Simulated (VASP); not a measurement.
VASP runs on Dy (hcp) share one base input (PBE GGA, plane waves, VASP's PBE PAW potentials (set 64)) and change the settings named in each case.

INCAR:
```
# general
SYSTEM  = Dy
PREC    = Accurate
ENCUT   = 400
LREAL   = F
LASPH   = T

# electronic loop
EDIFF   = 1E-6
NELM    = 100
ALGO    = Normal
LMAXMIX = 6

# smearing
ISMEAR  = 1
SIGMA   = 0.1

# functional
GGA     = PE

# ions
ISIF    = 2

# output
LWAVE   = F
LCHARG  = F
```

**KPOINTS**
```
Automatic mesh
0
G
 11 11 6
```

File POSCAR:
```
Dy
1
    1.7516610000    -3.0982320000     0.0000000000
    1.7516610000     3.0982320000     0.0000000000
    0.0000000000     0.0000000000     5.6922420000
Dy
2
Direct
  0.3333330000   0.6666670000   0.2500000000
  0.6870020000   0.3536680000   0.7500000000
```

POTCAR, in this order: Dy_3 (PBE.64 set). Program: vasp_std.

| change | E(σ→0) (eV/atom) | pressure (GPa) | largest force (eV/Å) | −TS (eV) | irreducible k-points |
|---|---|---|---|---|---|
| base run | -4.5260 | 1.26 | 0.074 | 0.0016 | 244 |
| KPOINTS 3×3×2 Monkhorst-Pack mesh | -4.5564 | -0.25 | 0.119 | -0.0002 | 5 |
| KPOINTS 5×5×3 Monkhorst-Pack mesh | -4.4944 | 1.45 | 0.034 | -0.0045 | 26 |
| KPOINTS 9×9×5 Monkhorst-Pack mesh | -4.5260 | 1.11 | 0.107 | 0.0027 | 123 |
| KPOINTS 12×12×7 Monkhorst-Pack mesh | [?] | [?] | 0.077 | -0.0007 | 288 |

Problem. What belongs in the gaps?

Solution. 
- KPOINTS 12×12×7 Monkhorst-Pack mesh, E(σ→0) (eV/atom): -4.5224
- KPOINTS 12×12×7 Monkhorst-Pack mesh, pressure (GPa): 1.23

The 4f electrons are frozen in the core of the lanthanide potential, so the 4f levels and their magnetism are missing.

Left out are runs that ran out of time, are held back, or changed the cell or the kind of run, fixed moments of cells without a moment, rows past the twelfth, gaps on odd meshes, pressures of charged cells and columns that move by less than the noise.

The compound is Dy in the hcp structure. The cell was not relaxed at this level, it is distorted from the ideal structure.
